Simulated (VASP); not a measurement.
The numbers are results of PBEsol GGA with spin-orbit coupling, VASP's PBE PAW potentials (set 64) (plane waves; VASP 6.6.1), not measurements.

Input for VASP

INCAR:
```
# general
SYSTEM     = BeI2
PREC       = Accurate
ENCUT      = 400
LREAL      = .False.
LASPH      = .True.

# electronic loop
EDIFF      = 1E-6
NELM       = 100
ALGO       = Normal
LMAXMIX    = 4

# smearing
ISMEAR     = 0
SIGMA      = 0.05

# functional
GGA        = PS
GGA_COMPAT = .False.

# spin
MAGMOM     = 0 0 0 0 0 0 0 0 0 0 0 0 0 0 0 0 0 0
LSORBIT    = .True.

# output
LWAVE      = .False.
LCHARG     = .False.
```

**KPOINTS_OPT**
```
k-points along high-symmetry lines
5
Line-mode
Reciprocal
  0.000000   0.000000   0.000000 ! GAMMA
  0.500000  -0.500000   0.500000 ! X

  0.500000  -0.500000   0.500000 ! X
  0.322791  -0.322791   0.677209 ! F_0

 -0.322791   0.322791   0.322791 ! SIGMA_0
  0.000000   0.000000   0.000000 ! GAMMA

  0.000000   0.000000   0.000000 ! GAMMA
  0.318954   0.318954  -0.318954 ! LAMBDA_0

  0.681046  -0.318954   0.318954 ! G_0
  0.500000  -0.500000   0.500000 ! X

  0.000000   0.000000   0.000000 ! GAMMA
  0.000000   0.500000   0.000000 ! R

  0.000000   0.500000   0.000000 ! R
  0.250000   0.250000   0.250000 ! W

  0.250000   0.250000   0.250000 ! W
  0.500000   0.000000   0.000000 ! S

  0.500000   0.000000   0.000000 ! S
  0.000000   0.000000   0.000000 ! GAMMA

  0.000000   0.000000   0.000000 ! GAMMA
  0.000000   0.000000   0.500000 ! T

  0.000000   0.000000   0.500000 ! T
  0.250000   0.250000   0.250000 ! W
```

POSCAR:
```
BeI2
11.5245440
 -0.2709095685   0.5000000139   0.2604667302
  0.2709095685  -0.5000000139   0.2604667302
  0.2709095685   0.5000000139  -0.2604667302
Be I
2 4
Cart
  0.0000000000   0.0000000000   0.1302333651
  0.0000000000   0.0000000000   0.3907000953
  0.1551889603   0.6156465064  -0.0000000000
  0.1157206082  -0.1156464926   0.2604667302
  0.1551889603   0.3843535214   0.2604667302
  0.1157206083   0.1156464925   0.0000000000
```

File KPOINTS:
```
Automatic
0
G
5 5 5
```

POTCAR, in this order: Be I (PBE.64 set). Program: vasp_ncl.

Output

### OSZICAR
```
       N       E                     dE             d eps       ncg     rms          rms(c)
DAV:   1     0.164735612491E+03    0.16474E+03   -0.10058E+04  2160   0.103E+03
DAV:   2    -0.278418481847E+01   -0.16752E+03   -0.16308E+03  2872   0.181E+02
DAV:   3    -0.184671241102E+02   -0.15683E+02   -0.15623E+02  2592   0.659E+01
DAV:   4    -0.189641448396E+02   -0.49702E+00   -0.49613E+00  2800   0.137E+01
DAV:   5    -0.189766612489E+02   -0.12516E-01   -0.12511E-01  2648   0.230E+00    0.116E+01
DAV:   6    -0.187946537489E+02    0.18201E+00   -0.33089E-01  2584   0.282E+00    0.636E+00
DAV:   7    -0.187683523451E+02    0.26301E-01   -0.10185E-01  2600   0.146E+00    0.417E+00
DAV:   8    -0.187647056864E+02    0.36467E-02   -0.24061E-02  2592   0.770E-01    0.857E-01
DAV:   9    -0.187653096194E+02   -0.60393E-03   -0.38340E-03  2576   0.363E-01    0.353E-01
DAV:  10    -0.187654301594E+02   -0.12054E-03   -0.56285E-04  2576   0.132E-01    0.189E-01
DAV:  11    -0.187655282847E+02   -0.98125E-04   -0.32055E-04  2584   0.849E-02    0.392E-02
DAV:  12    -0.187655532550E+02   -0.24970E-04   -0.24452E-05  2640   0.268E-02    0.110E-02
DAV:  13    -0.187655593901E+02   -0.61351E-05   -0.45012E-06  2424   0.109E-02    0.663E-03
DAV:  14    -0.187655620368E+02   -0.26468E-05   -0.15997E-06  2096   0.667E-03    0.348E-03
DAV:  15    -0.187655630386E+02   -0.10018E-05   -0.11295E-06  1920   0.566E-03    0.317E-03
DAV:  16    -0.187655630907E+02   -0.52083E-07   -0.15587E-07  1688   0.201E-03
   1 F= -.18765563E+02 E0= -.18765563E+02  d E =-.578725E-13  mag=    -0.0000    -0.0000     0.0000
       N       E                     dE             ncg
       N       E                     dE             ncg
       N       E                     dE             ncg
```

OUTCAR:
```
------------------------ aborting loop because EDIFF is reached ----------------------------------------
  FORCE on cell =-STRESS in cart. coord.  units (eV):
  Direction    XX          YY          ZZ          XY          YZ          ZX
  --------------------------------------------------------------------------------------
  Total       -0.0193104     -0.0381141      0.0984513      0.0000000      0.0000000      0.0000000
  in kB       -0.1432270     -0.2826954      0.7302209      0.0000000      0.0000000      0.0000000
  external PRESSURE =       0.1014328 kB  Pullay stress =       0.0000000 kB
  volume of cell :      216.01
      direct lattice vectors                 reciprocal lattice vectors
    -3.122109243  5.762272160  3.001760293     0.000000000  0.086771327  0.166568930
     3.122109243 -5.762272160  3.001760293     0.160148144  0.000000000  0.166568930
     3.122109243  5.762272160 -3.001760293     0.160148144  0.086771327  0.000000000
 POSITION                                       TOTAL-FORCE (eV/Angst)
 -----------------------------------------------------------------------------------
      0.00000      0.00000      1.50088         0.000000      0.000000     -0.000000
      0.00000      0.00000      4.50264         0.000000      0.000000     -0.000000
      1.78848      7.09505     -0.00000        -0.016013      0.020251     -0.000000
      1.33363     -1.33277      3.00176         0.016013     -0.020251      0.000000
      1.78848      4.42950      3.00176        -0.016013     -0.020251      0.000000
      1.33363      1.33277      0.00000         0.016013      0.020251     -0.000000
 -----------------------------------------------------------------------------------
    total drift:                               -0.000000      0.000000      0.000000
  FREE ENERGIE OF THE ION-ELECTRON SYSTEM (eV)
  ---------------------------------------------------
  free  energy   TOTEN  =       -18.7655630907 eV

  energy  without entropy=      -18.7655630907  energy(sigma->0) =      -18.76556309

 Ion:    1  E_soc:     -0.0000150

 Ion:    2  E_soc:     -0.0000150

 Ion:    3  E_soc:     -0.2509372

 Ion:    4  E_soc:     -0.2509372

 Ion:    5  E_soc:     -0.2509372

 Ion:    6  E_soc:     -0.2509372
```
(Selected blocks of OUTCAR.)

Without a dispersion term in the relaxation, distances and binding between the weakly bound layers, chains or molecules are unreliable, and so is what depends on them.

The structure comes from a computed database's BeI2 entry (Ibam), a phase known from measurement. It was relaxed first.
